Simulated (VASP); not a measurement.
# Ba8Ti8NO23 (a cell with a defect) in VASP: single point with PBE

Aim: the single point of Ba8Ti8NO23 (a cell with a defect) with PBE.

Everything below comes from runs of VASP 6.6.1. Logs are shortened: lines on timing, memory, paths and dates and some standing lists are left out, and cuts for length are marked.

## (1) The cell of the first run

The cell holds a defect, 40 atoms: a = 8.012 Å, b = 8.012 Å, c = 8.012 Å, α = 90.00°, β = 90.00°, γ = 90.00°.

## (2) Single point, PBE

Input file INCAR:

```
PREC     = Accurate       # precision mode
ENCUT    = 520            # plane-wave cutoff, eV
EDIFF    = 1E-6           # SCF threshold, eV
ISMEAR   = 0              # smearing method
SIGMA    = 0.01           # smearing width, eV
LREAL    = Auto         
LASPH    = T              # aspherical terms in the spheres
NELM     = 80             # most SCF steps
ALGO     = Normal         # electronic algorithm
ISIF     = 2              # what is computed and relaxed
LWAVE    = F              # write WAVECAR
LCHARG   = F              # write CHGCAR
GGA      = PE             # functional
NELECT   = 320.0        
NBANDS   = 186            # bands
LUSENCCL = F
```

Input file KPOINTS:

```
regular mesh
0
Gamma
  2 2 2
```

Input file POSCAR:

```
Ba8Ti8NO23
1.0
    8.0120000000      0.0000000000      0.0000000000
    0.0000000000      8.0120000000      0.0000000000
    0.0000000000      0.0000000000      8.0120000000
Ba Ti N O
8 8 1 23
Direct
    0.2500000000      0.2505490946      0.2505490946
    0.2500000000      0.2505490946      0.7494509054
    0.2500000000      0.7494509054      0.2505490946
    0.2500000000      0.7494509054      0.7494509054
    0.7500000000      0.2462785016      0.2462785016
    0.7500000000      0.2462785016      0.7537214984
    0.7500000000      0.7537214984      0.2462785016
    0.7500000000      0.7537214984      0.7537214984
    0.0105623152      0.0000000000      0.0000000000
   -0.0002669413      0.0000000000      0.5000000000
   -0.0002669413      0.5000000000      0.0000000000
   -0.0016049127      0.5000000000      0.5000000000
    0.4894376848      0.0000000000      0.0000000000
    0.5002669413      0.0000000000      0.5000000000
    0.5002669413      0.5000000000      0.0000000000
    0.5016049127      0.5000000000      0.5000000000
    0.2500000000      0.0000000000      0.0000000000
    0.2500000000      0.0000000000      0.5000000000
    0.2500000000      0.5000000000      0.0000000000
    0.2500000000      0.5000000000      0.5000000000
    0.7500000000      0.0000000000      0.0000000000
    0.7500000000      0.0000000000      0.5000000000
    0.7500000000      0.5000000000      0.0000000000
    0.7500000000      0.5000000000      0.5000000000
   -0.0005515157      0.2536218072      0.0000000000
   -0.0004748816      0.2508041982      0.5000000000
   -0.0005515157      0.7463781928      0.0000000000
   -0.0004748816      0.7491958018      0.5000000000
    0.5005515157      0.2536218072      0.0000000000
    0.5004748816      0.2508041982      0.5000000000
    0.5005515157      0.7463781928      0.0000000000
    0.5004748816      0.7491958018      0.5000000000
   -0.0005515157      0.0000000000      0.2536218072
   -0.0005515157      0.0000000000      0.7463781928
   -0.0004748816      0.5000000000      0.2508041982
   -0.0004748816      0.5000000000      0.7491958018
    0.5005515157      0.0000000000      0.2536218072
    0.5005515157      0.0000000000      0.7463781928
    0.5004748816      0.5000000000      0.2508041982
    0.5004748816      0.5000000000      0.7491958018
```

Potentials or basis: VASP PAW PBE potentials, release 64 (Ba_sv, Ti_sv, N, O).

The run is started by

```bash
cat potpaw_PBE.64/Ba_sv/POTCAR potpaw_PBE.64/Ti_sv/POTCAR potpaw_PBE.64/N/POTCAR potpaw_PBE.64/O/POTCAR > POTCAR
mpirun -np 1 vasp_std > vasp.out
```

OUTCAR:

```text
PREC = Accurate
   ENCUT = 520
   EDIFF = 1E-6
   ISMEAR = 0
   LREAL = Auto
   LASPH = T
   NELM = 80
   ISIF = 2
   GGA = PE
   NELECT = 320.0

 ion  position               nearest neighbor table
   1  0.250  0.251  0.251-  20 2.83  26 2.83  30 2.83  35 2.83  39 2.83  19 2.83  18 2.83  17 2.84
                            33 2.84  29 2.84  37 2.84  25 2.84   9 3.43  13 3.43  11 3.47  15 3.47
   2  0.250  0.251  0.749-  20 2.83  26 2.83  30 2.83  36 2.83  40 2.83  19 2.83  18 2.83  17 2.84
                            34 2.84  29 2.84  38 2.84  25 2.84   9 3.43  13 3.43  11 3.47  15 3.47
   3  0.250  0.749  0.251-  20 2.83  28 2.83  32 2.83  35 2.83  39 2.83  19 2.83  18 2.83  17 2.84
                            33 2.84  31 2.84  37 2.84  27 2.84   9 3.43  13 3.43  11 3.47  15 3.47
   4  0.250  0.749  0.749-  20 2.83  28 2.83  32 2.83  36 2.83  40 2.83  19 2.83  18 2.83  17 2.84
                            34 2.84  31 2.84  38 2.84  27 2.84   9 3.43  13 3.43  11 3.47  15 3.47
   5  0.750  0.246  0.246-  21 2.79  25 2.81  29 2.81  33 2.81  37 2.81  22 2.83  23 2.83  26 2.85
                            30 2.85  35 2.85  39 2.85  24 2.87  10 3.47  11 3.47  14 3.47  15 3.47
   6  0.750  0.246  0.754-  21 2.79  25 2.81  29 2.81  34 2.81  38 2.81  22 2.83  23 2.83  26 2.85
                            30 2.85  36 2.85  40 2.85  24 2.87  10 3.47  11 3.47  14 3.47  15 3.47
   7  0.750  0.754  0.246-  21 2.79  27 2.81  31 2.81  33 2.81  37 2.81  22 2.83  23 2.83  28 2.85
                            32 2.85  35 2.85  39 2.85  24 2.87  10 3.47  11 3.47  14 3.47  15 3.47
   8  0.750  0.754  0.754-  21 2.79  27 2.81  31 2.81  34 2.81  38 2.81  22 2.83  23 2.83  28 2.85
                            32 2.85  36 2.85  40 2.85  24 2.87  10 3.47  11 3.47  14 3.47  15 3.47
   9  0.011  0.000  0.000-  17 1.92  25 2.03  27 2.03  33 2.03  34 2.03  21 2.09   3 3.43   4 3.43
[... 37 lines left out ...]
  39  0.500  0.500  0.251-  16 2.00  15 2.01   1 2.83   3 2.83   5 2.85   7 2.85
  40  0.500  0.500  0.749-  16 2.00  15 2.01   2 2.83   4 2.83   6 2.85   8 2.85

  LATTYP: Found a simple cubic cell.
 ALAT       =     8.0120000000

  Lattice vectors:

 A1 = (   8.0120000000,   0.0000000000,   0.0000000000)
 A2 = (   0.0000000000,   8.0120000000,   0.0000000000)
 A3 = (   0.0000000000,   0.0000000000,   8.0120000000)

Analysis of symmetry for initial positions (statically):
=====================================================================
 Subroutine PRICEL returns:
 Original cell was already a primitive cell.

 Routine SETGRP: Setting up the symmetry group for a
 simple cubic supercell.

 Subroutine GETGRP returns: Found 16 space group operations
 (whereof  8 operations were pure point group operations)
 out of a pool of 48 trial point group operations.

The static configuration has the point symmetry C_4v.
 The point group associated with its full space group is D_4h.

Analysis of symmetry for dynamics (positions and initial velocities):
=====================================================================
 Subroutine PRICEL returns:
 Original cell was already a primitive cell.

 Routine SETGRP: Setting up the symmetry group for a
 simple cubic supercell.

 Subroutine GETGRP returns: Found 16 space group operations
 (whereof  8 operations were pure point group operations)
 out of a pool of 48 trial point group operations.

The dynamic configuration has the point symmetry C_4v.
 The point group associated with its full space group is D_4h.

 Subroutine INISYM returns: Found 16 space group operations
 (whereof  8 operations are pure point group operations),
 and found     1 'primitive' translations

----------------------------------------------------------------------------------------

                                     Primitive cell

  volume of cell :     514.3075

  direct lattice vectors                    reciprocal lattice vectors
     8.012000000  0.000000000  0.000000000     0.124812781  0.000000000  0.000000000
     0.000000000  8.012000000  0.000000000     0.000000000  0.124812781  0.000000000
     0.000000000  0.000000000  8.012000000     0.000000000  0.000000000  0.124812781

  length of vectors
     8.012000000  8.012000000  8.012000000     0.124812781  0.124812781  0.124812781

  position of ions in fractional coordinates (direct lattice)
     0.250000000  0.250549095  0.250549095
     0.250000000  0.250549095  0.749450905
     0.250000000  0.749450905  0.250549095
     0.250000000  0.749450905  0.749450905
     0.750000000  0.246278502  0.246278502
     0.750000000  0.246278502  0.753721498
[... 32 lines left out ...]
     0.500474882  0.500000000  0.250804198
     0.500474882  0.500000000  0.749195802

  ion indices of the primitive-cell ions
   primitive index   ion index
                 1           1
                 2           2
                 3           3
                 4           4
                 5           5
                 6           6
[... 32 lines left out ...]
                39          39
                40          40

----------------------------------------------------------------------------------------

 KPOINTS: regular mesh

Automatic generation of k-mesh.
 Grid dimensions read from file:
 generate k-points for:    2    2    2

 Generating k-lattice:

  Cartesian coordinates                     Fractional coordinates (reciprocal lattice)
     0.062406390  0.000000000  0.000000000     0.500000000  0.000000000  0.000000000
     0.000000000  0.062406390  0.000000000     0.000000000  0.500000000  0.000000000
     0.000000000  0.000000000  0.062406390     0.000000000  0.000000000  0.500000000

  Length of vectors
     0.062406390  0.062406390  0.062406390

  Shift w.r.t. Gamma in fractional coordinates (k-lattice)
     0.000000000  0.000000000  0.000000000

 Subroutine IBZKPT returns following result:
 ===========================================

 Found      6 irreducible k-points:

 Following reciprocal coordinates:
            Coordinates               Weight
  0.000000  0.000000  0.000000      1.000000
  0.500000  0.000000  0.000000      1.000000
  0.000000  0.500000  0.000000      2.000000
  0.500000  0.500000  0.000000      2.000000
  0.000000  0.500000  0.500000      1.000000
  0.500000  0.500000  0.500000      1.000000
   k-points           NKPTS =      6   k-points in BZ     NKDIM =      6   number of bands    NBANDS=    186
   number of dos      NEDOS =    301   number of ions     NIONS =     40
   total plane-waves  NPLWV = 216000
   dimension x,y,z NGX =    60 NGY =   60 NGZ =   60
   dimension x,y,z NGXF=   120 NGYF=  120 NGZF=  120
   ions per type =               8   8   1  23
   NGX,Y,Z   is equivalent  to a cutoff of  12.45, 12.45, 12.45 a.u.
   NGXF,Y,Z  is equivalent  to a cutoff of  24.90, 24.90, 24.90 a.u.
 SYSTEM =  unknown system
   PREC   = accura    normal or accurate (medium, high low for compatibility)
   ISTART =      0    job   : 0-new  1-cont  2-samecut
   ICHARG =      2    charge: 1-file 2-atom 10-const
   ISPIN  =      1    spin polarized calculation?
   LNONCOLLINEAR =      F non collinear calculations
   LSORBIT =      F    spin-orbit coupling
   LASPH  =      T    aspherical Exc in radial PAW
   ENCUT  =  520.0 eV  38.22 Ry    6.18 a.u.  14.90 14.90 14.90*2*pi/ulx,y,z
   NELM   =     80;   NELMIN=  2; NELMDL= -5     # of ELM steps
   EDIFF  = 0.1E-05   stopping-criterion for ELM
   LREAL  =      T    real-space projection
   EDIFFG = 0.1E-04   stopping-criterion for IOM
   NSW    =      0    number of steps for IOM
   IBRION =     -1    ionic relax: 0-MD 1-quasi-New 2-CG
   NFREE  =      0    steps in history (QN), initial steepest desc. (CG)
   ISIF   =      2    stress and relaxation
   ISYM   =      2    0-nonsym 1-usesym 2-fastsym
   POTIM  = 0.5000    time-step for ionic-motion
   TEBEG  =    0.0;   TEEND  =   0.0 temperature during run
   PSTRESS=    0.0 pullay stress
   NELECT =     320.0000    total number of electrons
   NUPDOWN=      -1.0000    fix difference up-down
   EMIN   =  10.00;   EMAX   =-10.00  energy-range for DOS
   EFERMI =   0.00;   METHOD = LEGACY
   ISMEAR =     0;   SIGMA  =   0.01  broadening in eV -4-tet -1-fermi 0-gaus
   EFERMI_NEDOS =   21; number of points for ismear=-14 and -15
   IALGO  =     38    algorithm
   IMIX   =      4    mixing-type and parameters
     AMIX     =   0.40;   BMIX     =  1.00
     AMIX_MAG =   1.60;   BMIX_MAG =  1.00
  volume/ion in A,a.u.               =      12.86        86.77
  Fermi-wavevector in a.u.,A,eV,Ry     =   1.397603  2.641087 26.576187  1.953295
  Thomas-Fermi vector in A             =   2.520843
   LORBIT       =      0    0 simple, 1 ext, 2 COOP (PROOUT), +10 PAW based schemes
   GGA     = PE    functional components
   LHFCALC =     F    Hartree Fock is set to
   AEXX    =    0.0000 exact exchange contribution
   IVDW    =     0    specifies the selected vdW correction
   LEPSILON=     F    determine dielectric tensor
   LRPA    =     F    only Hartree local field effects (RPA)
 non-spin polarized calculation
 Gauss-broadening in eV      SIGMA  =   0.01
  energy-cutoff  :      520.00
  volume of cell :      514.31
 maximum number of plane-waves:     13854
 NGX is ok and might be reduce to    60
   NGX = 29   NGY = 29   NGZ = 29

 number of electron     319.9999844 magnetization

 Free energy of the ion-electron system (eV)
  ---------------------------------------------------
  ext. energy  EPLUGINS =         0.00000000
  ---------------------------------------------------
  free energy    TOTEN  =      -313.46974490 eV

  energy without entropy =     -313.46974490  energy(sigma->0) =     -313.46974490

 E-fermi :   4.4427     XC(G=0): -11.2768

 val. band max:        4.3667862902   @ k =   0.0000   0.0000   0.0000
 cond. band min:       5.5976393240   @ k =   0.0000   0.0000   0.0000
 fundamental gap:      1.2308530339
 Fermi energy:         4.4426651701

 k-point     1 :       0.0000    0.0000    0.0000
  band No.  band energies     occupation
      1     -52.8633      2.00000
      2     -52.8623      2.00000
      3     -52.7777      2.00000
      4     -52.7777      2.00000
      5     -52.7768      2.00000
      6     -52.7767      2.00000
[... 1039 lines left out ...]
    171       7.0305      0.00000
    172       7.0305      0.00000
 [bands above 172 left out]

------------------------ aborting loop because EDIFF is reached ----------------------------------------

  FORCE on cell =-STRESS in cart. coord.  units (eV):
  Direction    XX          YY          ZZ          XY          YZ          ZX
  --------------------------------------------------------------------------------------
  -------------------------------------------------------------------------------------
  Total       22.9330225     22.0991865     22.0991865     -0.0000000      0.0000000      0.0000000
  in kB       71.4412520     68.8436752     68.8436752     -0.0000000      0.0000000      0.0000000
  external PRESSURE =      69.7095341 kB  Pullay stress =       0.0000000 kB

 VOLUME and BASIS-vectors are now :
 -----------------------------------------------------------------------------
  energy-cutoff  :      520.00
  volume of cell :      514.31
      direct lattice vectors                 reciprocal lattice vectors
     8.012000000  0.000000000  0.000000000     0.124812781  0.000000000  0.000000000
     0.000000000  8.012000000  0.000000000     0.000000000  0.124812781  0.000000000
     0.000000000  0.000000000  8.012000000     0.000000000  0.000000000  0.124812781

 POSITION                                       TOTAL-FORCE (eV/Angst)
 -----------------------------------------------------------------------------------
      2.00300      2.00740      2.00740        -0.000000      0.007730      0.007730
      2.00300      2.00740      6.00460        -0.000000      0.007730     -0.007730
      2.00300      6.00460      2.00740        -0.000000     -0.007730      0.007730
      2.00300      6.00460      6.00460        -0.000000     -0.007730     -0.007730
      6.00900      1.97318      1.97318        -0.000000      0.019836      0.019836
      6.00900      1.97318      6.03882        -0.000000      0.019836     -0.019836
[... 32 lines left out ...]
      4.00980      4.00600      2.00944         0.003024      0.000000     -0.006660
      4.00980      4.00600      6.00256         0.003024      0.000000      0.006660
 -----------------------------------------------------------------------------------
    total drift:                                0.000000     -0.000000      0.000000

  FREE ENERGIE OF THE ION-ELECTRON SYSTEM (eV)
  ---------------------------------------------------
  free  energy   TOTEN  =      -313.4697449003 eV

  energy  without entropy=     -313.4697449003  energy(sigma->0) =     -313.46974490
```

It took 4.2 min on 1 × NVIDIA H100 80GB with 1 thread of AMD EPYC 7R13 (Zen 3), shared host; peak memory 1.7 GiB.

What came out:

```
Free energy   : -313.4697 eV
Largest force : 0.028 eV/Å
```

Forces in eV/Å, atoms in the order of the input:
```
Ba   0.000  0.008  0.008
Ba   0.000  0.008 -0.008
Ba   0.000 -0.008  0.008
Ba   0.000 -0.008 -0.008
Ba   0.000  0.020  0.020
Ba   0.000  0.020 -0.020
Ba   0.000 -0.020  0.020
Ba   0.000 -0.020 -0.020
Ti   0.007  0.000  0.000
Ti   0.009  0.000  0.000
Ti   0.009  0.000  0.000
Ti  -0.001  0.000  0.000
Ti  -0.007  0.000  0.000
Ti  -0.009  0.000  0.000
Ti  -0.009  0.000  0.000
Ti   0.001  0.000  0.000
N    0.000  0.000  0.000
O    0.000  0.000  0.000
O    0.000  0.000  0.000
O    0.000  0.000  0.000
O    0.000  0.000  0.000
O    0.000  0.000  0.000
O    0.000  0.000  0.000
O    0.000  0.000  0.000
O    0.007 -0.007  0.000
O   -0.003 -0.007  0.000
O    0.007  0.007  0.000
O   -0.003  0.007  0.000
O   -0.007 -0.007  0.000
O    0.003 -0.007  0.000
O   -0.007  0.007  0.000
O    0.003  0.007  0.000
O    0.007  0.000 -0.007
O    0.007  0.000  0.007
O   -0.003  0.000 -0.007
O   -0.003  0.000  0.007
O   -0.007  0.000 -0.007
O   -0.007  0.000  0.007
O    0.003  0.000 -0.007
O    0.003  0.000  0.007
```

Caveat: the cell carries a net charge on a neutralising background, which shifts energy and pressure; the cell is charged against a uniform background, so pressure and absolute levels hang on convention; spin-orbit coupling is left out, which moves the levels of the heavy elements.
